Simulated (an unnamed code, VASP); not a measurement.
# TaS2 (1T-TaS2 bilayer, AB): VASP beside the unnamed code, part 2 of 2

One calculation is typed for both programs; each brings its own data sets. How far apart do they land? The structure shown is the end of the unnamed-code relaxation below.

VASP 6.6.1 and the unnamed code.

So far: Starting point; the unnamed code: relaxation, PBEsol with D3(BJ).

**3. VASP: single point, PBEsol with D3(BJ)**

Level of this step: PBEsol with D3(BJ), zero-moment start; plane waves and PAW (S, Ta_pv) (VASP).

The same cell, functional, mesh and smearing now go to VASP, with its own data sets.

Lines of VASP's logs that name or quote its potential files are left out.

INCAR reads:

```
SYSTEM = TaS2
PREC = Accurate
ENCUT = 400
EDIFF = 1E-06
NELM = 200
ISMEAR = -1
SIGMA = 0.05
LREAL = .FALSE.
ALGO = Normal
GGA = PS
IVDW = 12
NBANDS = 32
ISPIN = 2
MAGMOM = -0 -0 0 0 0 -0
LASPH = .TRUE.
LMAXMIX = 4
LORBIT = 11
LWAVE = .FALSE.
LCHARG = .FALSE.
ISIF = 2
LDIPOL = .TRUE.
IDIPOL = 3
DIPOL = 0.5 0.5 0.5
LVHAR = .TRUE.
GGA_COMPAT = .FALSE.
NELMDL = -8
KPAR = 2
```

POSCAR reads:

```
TaS2
1.0
    3.2890191733      0.0000000000      0.0000000000
   -1.6445095866      2.8483741576      0.0000000000
    0.0000000000      0.0000000000     50.9759204895
S Ta
4 2
Direct
    0.6666666667      0.3333333333      0.4127764254
    0.3333333333      0.6666666667      0.4734035828
    0.0000000000      0.0000000000      0.5265964171
    0.6666666667      0.3333333333      0.5872235747
    0.0000000000      0.0000000000      0.4431702444
    0.3333333333      0.6666666667      0.5568297556
```

KPOINTS reads:

```
Automatic mesh
0
Gamma
12 12 1
0 0 0
```

PAW data sets: S and Ta_pv (PBE family, release 64).

On the command line:

```console
$ mpirun -np 2 vasp_std
```

Numbers of over 12 decimals in the logs are rounded to 6 here.

What it wrote:

```text
[banner, memory and clock lines left out]
running    2 mpi-ranks, on    1 nodes
 distrk:  each k-point on    1 cores,    2 groups
 distr:  one band on    1 cores,    1 groups

 POSCAR found type information on POSCAR S Ta
 POSCAR found :  2 types and       6 ions
|                                                                             |
|               ----> ADVICE to this user running VASP <----                  |
|                                                                             |
|     You enforced a specific xc type in the INCAR file but a different       |
|     [... a line on the potential file left out ...]
|     I HOPE YOU KNOW WHAT YOU ARE DOING!                                     |
|                                                                             |

 LDA part: xc-table for (Slater+PW92), standard interpolation
|                                                                             |
|           W    W    AA    RRRRR   N    N  II  N    N   GGGG   !!!           |
|           W    W   A  A   R    R  NN   N  II  NN   N  G    G  !!!           |
|           W    W  A    A  R    R  N N  N  II  N N  N  G       !!!           |
|           W WW W  AAAAAA  RRRRR   N  N N  II  N  N N  G  GGG   !            |
|           WW  WW  A    A  R   R   N   NN  II  N   NN  G    G                |
|           W    W  A    A  R    R  N    N  II  N    N   GGGG   !!!           |
|                                                                             |
|     One of the lattice vectors is very long (>50 A), but AMIN is rather     |
|     large. This can spoil convergence since charge sloshing might occur     |
|     along the long lattice vector. If problems with convergence are         |
|     observed, try to decrease AMIN to a smaller value (e.g. 0.01).          |
|     Note: This warning only applies if the self-consistency cycle is        |
|     used.                                                                   |
|                                                                             |

 POSCAR, INCAR and KPOINTS ok, starting setup
 FFT: planning ... GRIDC
 FFT: planning ... GRID_SOFT
 FFT: planning ... GRID
 WAVECAR not read
 entering main loop
       N       E                     dE             d eps       ncg     rms          rms(c)
DAV:   1     0.300840345614E+03    0.30084E+03   -0.18065E+04  3040   0.883E+02
DAV:   2    -0.134567002643E+02   -0.31430E+03   -0.30351E+03  3448   0.212E+02
DAV:   3    -0.508223507889E+02   -0.37366E+02   -0.36890E+02  3120   0.718E+01
DAV:   4    -0.518554351744E+02   -0.10331E+01   -0.10245E+01  3216   0.138E+01
DAV:   5    -0.518851161902E+02   -0.29681E-01   -0.29631E-01  3336   0.226E+00
DAV:   6    -0.518859520925E+02   -0.83590E-03   -0.83564E-03  3208   0.399E-01
DAV:   7    -0.518859952129E+02   -0.43120E-04   -0.43118E-04  3392   0.854E-02
DAV:   8    -0.518859972312E+02   -0.20183E-05   -0.20175E-05  3000   0.174E-02    0.299E+01
DAV:   9    -0.493460664733E+02    0.25399E+01   -0.71938E+00  2792   0.155E+01    0.155E+01
DAV:  10    -0.491103240405E+02    0.23574E+00   -0.21855E+00  2928   0.670E+00    0.387E+00
DAV:  11    -0.490420630855E+02    0.68261E-01   -0.30432E-01  2944   0.327E+00    0.150E+00
DAV:  12    -0.490387126033E+02    0.33505E-02   -0.38169E-02  3200   0.921E-01    0.906E-01
DAV:  13    -0.490353109867E+02    0.34016E-02   -0.22393E-02  3016   0.826E-01    0.212E-01
DAV:  14    -0.490349231124E+02    0.38787E-03   -0.26895E-03  2984   0.300E-01    0.838E-02
[...]
DAV:  22    -0.490352599370E+02   -0.53087E-04   -0.16057E-06  2432   0.343E-03    0.260E-03
DAV:  23    -0.490352771390E+02   -0.17202E-04   -0.46667E-07  2240   0.172E-03    0.298E-03
DAV:  24    -0.490352905810E+02   -0.13442E-04   -0.12822E-07  1912   0.102E-03    0.168E-03
DAV:  25    -0.490353082389E+02   -0.17658E-04   -0.45019E-07  2048   0.165E-03    0.745E-04
DAV:  26    -0.490353109680E+02   -0.27290E-05   -0.35214E-08  2008   0.617E-04    0.532E-04
DAV:  27    -0.490353146389E+02   -0.36709E-05   -0.63386E-08  1912   0.515E-04    0.295E-04
DAV:  28    -0.490353173421E+02   -0.27033E-05   -0.82773E-08  2008   0.497E-04    0.105E-04
DAV:  29    -0.490353179859E+02   -0.64380E-06   -0.13863E-08  1952   0.251E-04
   1 F= -.50915314E+02 E0= -.50904417E+02  d E =-.217935E-01  mag=    -0.0000
```

Parts of OUTCAR (step 3):

```text
ion  position               nearest neighbor table
   1  0.667  0.333  0.413-   5 2.45   5 2.45   5 2.45
   2  0.333  0.667  0.473-   5 2.45   5 2.45   5 2.45
   3  0.000  0.000  0.527-   6 2.45   6 2.45   6 2.45
   4  0.667  0.333  0.587-   6 2.45   6 2.45   6 2.45
   5  0.000  0.000  0.443-   2 2.45   2 2.45   2 2.45   1 2.45   1 2.45   1 2.45
   6  0.333  0.667  0.557-   3 2.45   3 2.45   3 2.45   4 2.45   4 2.45   4 2.45

  LATTYP: Found a hexagonal cell.
 ALAT       =     3.2890191733
 C/A-ratio  =    15.4988213214

 Subroutine GETGRP returns: Found 12 space group operations
 (whereof  6 operations were pure point group operations)

The static configuration has the point symmetry C_3v.
 The point group associated with its full space group is D_3d.

 Found     19 irreducible k-points:

   k-points           NKPTS =     19   k-points in BZ     NKDIM =     19   number of bands    NBANDS=     32

   dimension x,y,z NGX =    24 NGY =   24 NGZ =  336
   dimension x,y,z NGXF=    48 NGYF=   48 NGZF=  672

   ENCUT  =  400.0 eV  29.40 Ry    5.42 a.u.   5.36  5.36 83.13*2*pi/ulx,y,z

   NELECT =      46.0000    total number of electrons

 k-points in reciprocal lattice and weights: Automatic mesh
   0.00000000  0.00000000  0.00000000       0.007
   0.08333333 -0.00000000  0.00000000       0.042
   0.16666667 -0.00000000  0.00000000       0.042
   0.25000000 -0.00000000  0.00000000       0.042
   0.33333333 -0.00000000  0.00000000       0.042
   0.41666667  0.00000000  0.00000000       0.042
   0.50000000 -0.00000000  0.00000000       0.021
   0.08333333  0.08333333  0.00000000       0.042
   0.16666667  0.08333333  0.00000000       0.083
[...]
0.33333333  0.25000000  0.00000000       0.083
   0.33333333  0.33333333  0.00000000       0.014

 dipolmoment           0.000000      0.000000      0.000000 electrons x Angstroem

 average (electrostatic) potential at core
       1 -94.3770       2 -94.4667       3 -94.4667       4 -94.3770       5 -45.7785
       6 -45.7785

 E-fermi :  -2.5923

 spin component 1
 k-point     1 :       0.0000    0.0000    0.0000
  band No.  band energies     occupation
    ...
     18      -4.5533      1.00000
     19      -3.1455      0.99998
     20      -3.1455      0.99998
     21      -3.0230      0.99982
     22      -3.0230      0.99982
     23      -2.4487      0.05358
     24      -2.3619      0.00988
     25      -2.3619      0.00988
     26      -2.3389      0.00626
     27      -2.3389      0.00626
    ...

 k-point     2 :       0.0833   -0.0000    0.0000
  band No.  band energies     occupation
    ...
     18      -4.3851      1.00000
     19      -4.0469      1.00000
     20      -3.9103      1.00000
     21      -3.6115      1.00000
     22      -3.4959      1.00000
     23      -2.4888      0.11215
     24      -2.2923      0.00248
     25      -1.9296      0.00000
     26      -1.8959      0.00000
     27      -1.8219      0.00000
    ...

 k-point     3 :       0.1667   -0.0000    0.0000
  band No.  band energies     occupation
    ...
     19      -4.8640      1.00000
     20      -4.2444      1.00000
     21      -4.1752      1.00000
     22      -4.0550      1.00000
     23      -2.7805      0.97735
     24      -2.5818      0.44770
     25      -1.5034      0.00000
     26      -1.2836      0.00000
     27      -1.1790      0.00000
     28      -0.9718      0.00000
    ...

 k-point     4 :       0.2500   -0.0000    0.0000
  band No.  band energies     occupation
    ...
     20      -4.5858      1.00000
     21      -4.4877      1.00000
     22      -4.3521      1.00000
     23      -3.2905      1.00000
     24      -2.9901      0.99965
     25      -1.0759      0.00000
     26      -0.8041      0.00000
     27      -0.6820      0.00000
     28      -0.5564      0.00000
     29       1.0549      0.00000
    ...

 k-point     5 :       0.3333   -0.0000    0.0000
  band No.  band energies     occupation
    ...
     20      -5.0930      1.00000
     21      -4.5370      1.00000
     22      -4.3675      1.00000
     23      -3.6947      1.00000
     24      -3.3465      1.00000
     25      -0.5084      0.00000
     26      -0.3629      0.00000
     27      -0.2685      0.00000
     28      -0.0583      0.00000
     29       1.7748      0.00000
    ...

 k-point     6 :       0.4167    0.0000    0.0000
  band No.  band energies     occupation
    ...
     20      -5.3214      1.00000
     21      -4.4965      1.00000
     22      -4.2903      1.00000
     23      -3.9044      1.00000
     24      -3.5709      1.00000
     25       0.0692      0.00000
     26       0.1051      0.00000
     27       0.2383      0.00000
     28       0.5341      0.00000
     29       1.9005      0.00000
    ...

 Edisp (eV)   -1.88000

  Total       0.07125     0.07125     0.12289     0.00000    -0.00000     0.00000
  in kB       0.23905     0.23905     0.41227     0.00000    -0.00000     0.00000
  external pressure =        0.30 kB  Pullay stress =        0.00 kB

  energy-cutoff  :      400.00
  volume of cell :      477.56
      direct lattice vectors                 reciprocal lattice vectors
     3.289019173  0.000000000  0.000000000     0.304042010  0.175538736  0.000000000
    -1.644509587  2.848374158  0.000000000     0.000000000  0.351077473  0.000000000
     0.000000000  0.000000000 50.975920489     0.000000000  0.000000000  0.019617105

 POSITION                                       TOTAL-FORCE (eV/Angst)
 -----------------------------------------------------------------------------------
      1.64451      0.94946     21.04166         0.000000     -0.000000     -0.024328
     -0.00000      1.89892     24.13218         0.000000      0.000000      0.020336
      0.00000      0.00000     26.84374        -0.000000     -0.000000     -0.020336
      1.64451      0.94946     29.93426         0.000000      0.000000      0.024328
      0.00000      0.00000     22.59101        -0.000000     -0.000000     -0.002234
     -0.00000      1.89892     28.38491         0.000000     -0.000000      0.002234
 -----------------------------------------------------------------------------------
    total drift:                               -0.000000      0.000000      0.000000

  FREE ENERGIE OF THE ION-ELECTRON SYSTEM (eV)
  ---------------------------------------------------
  free  energy   TOTEN  =       -50.9153142180 eV

  energy  without entropy=      -50.8935207179  energy(sigma->0) =      -50.90441747

 vacuum level on the upper side and lower side of the slab         2.534         2.534

 total charge
# of ion       s       p       d       tot
------------------------------------------
    1        1.350   2.366   0.000   3.717
    2        1.352   2.363   0.000   3.715
    3        1.352   2.363   0.000   3.715
    4        1.350   2.366   0.000   3.717
    5        0.312   6.233   2.332   8.876
    6        0.312   6.233   2.332   8.876
--------------------------------------------------
tot          6.028  21.925   4.664  32.616

 magnetization (x)
# of ion       s       p       d       tot
------------------------------------------
    1        0.000   0.000   0.000   0.000
    2        0.000   0.000   0.000   0.000
    3        0.000   0.000   0.000   0.000
    4        0.000   0.000   0.000   0.000
    5       -0.000   0.000  -0.000  -0.000
    6       -0.000   0.000  -0.000  -0.000
--------------------------------------------------
tot          0.000   0.000  -0.000  -0.000

[... 2 further parts left out ...]
```

**4. Comparison**

Known differences besides the potentials themselves: the unnamed code cuts the interaction across the vacuum, VASP repeats the sheet with a dipole correction (LDIPOL); the data sets hold 50 valence electrons in the unnamed code (on its default PAW (the set named soft_2) files) and 46 in VASP; the cutoff is 420 eV in the unnamed code and 400 eV in VASP; the unnamed code makes its cores anew for this functional, VASP keeps those of its PBE data sets. Total energies have different zeros and are not compared.

The largest component of a force difference here is 24 meV/Å. Where the cell holds vacuum, a pressure given here is an average over it and none of the material.

**5. Results**

```json
{"r.m.s. force difference (single point, PBEsol with D3(BJ))": "11 meV/Å"}
```

**Reading.** The r.m.s. force difference is 11 meV/Å (single point, PBEsol with D3(BJ)), within the 12 meV/Å picked in this series as the mark of a large difference. The data sets hold unlike numbers of valence electrons (50 in the unnamed code and 46 in VASP), so part of the differences may come from the potentials. Such differences can come from data sets, numerical settings and the points named under the comparisons, not from the functional's error against experiment.

[Lines on the potential files, build, host, timing and source positions are cut from VASP's logs without a mark.]

[Logs are printed without paths, hosts, clocks, repeated set-up lines and the standing remarks that a program may print on its own settings, such as how far it seeks lower states.]

[Hosts, paths, dates, database ids (printed as entryN), source tags and the programs' standing remarks are cut or masked in the printed files.]

[VASP runs that did not converge can be left out without a line of their own.]
